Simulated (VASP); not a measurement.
Given:

```yaml
crystal:
  lattice:
    - [0.00000, 3.14062, 3.14062]
    - [3.14062, 0.00000, 3.14062]
    - [3.14062, 3.14062, 0.00000]
  atoms:
    - { symbol: Mg, position: [0.25000, 0.25000, 0.25000] }
    - { symbol: Mg, position: [0.75000, 0.75000, 0.75000] }
    - { symbol: Ge, position: [0.00000, 0.00000, 0.00000] }
```

These are PBE GGA, VASP's PBE PAW potentials (set 64) (plane waves; VASP 6.6.1) values and carry that method's errors. Settings: 520 eV cut-off, 6×6×6 Γ-centred mesh, Gaussian smearing of 0.050 eV, potentials Mg Ge_d.

**Question.** Give the stress tensor in GPa (positive for a compressed cell).

**Answer.** 
```
3.57  0.00  0.00
0.00  3.57  0.00
0.00  0.00  3.57
```
The pressure is its mean diagonal, 3.57 GPa.

The compound is Mg2Ge in the antifluorite structure. This cell is one point of a volume scan, at 0.94 of the reference volume.
